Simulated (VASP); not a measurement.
Level of theory: LDA (Ceperley-Alder, Perdew-Zunger), VASP's LDA PAW potentials (set 64) (plane waves; VASP 6.6.1).

A VASP calculation is set up with these files.

### INCAR
```
# general
SYSTEM   = CsCl
PREC     = Accurate
ENCUT    = 400
LREAL    = .FALSE.
LASPH    = .TRUE.

# electronic loop
EDIFF    = 1E-8
NELM     = 100
ALGO     = Normal
LMAXMIX  = 4

# smearing
ISMEAR   = 0
SIGMA    = 0.01

# output
LWAVE    = .FALSE.
LCHARG   = .FALSE.

# other
LEPSILON = .TRUE.
```

**POSCAR**
```
CsCl
1
    3.9738754751     0.0000000000     0.0000000000
    0.0000000000     3.9738754751     0.0000000000
    0.0000000000     0.0000000000     3.9738754751
Cs Cl
1 1
Direct
  0.0000000000   0.0000000000   0.0000000000
  0.5000000000   0.5000000000   0.5000000000
```

File KPOINTS:
```
Automatic mesh
0
Gamma
7 7 7
0 0 0
```

POTCAR, in this order: Cs_sv Cl (LDA.64 set). Program: vasp_std.

### Question
What will the output report for the number of irreducible k-points (NKPTS), largest plane-wave count, number of space-group operations, FFT grid (NGX, NGY, NGZ)?

### Answer

```json
{
  "number of irreducible k-points (NKPTS)": "20",
  "largest_plane_wave_count": "1153",
  "number_of_space_group_operations": "48",
  "FFT grid (NGX, NGY, NGZ)": "28 × 28 × 28"
}
```

The compound is CsCl in the CsCl type structure. It was relaxed first, which changed the volume by -10 %.
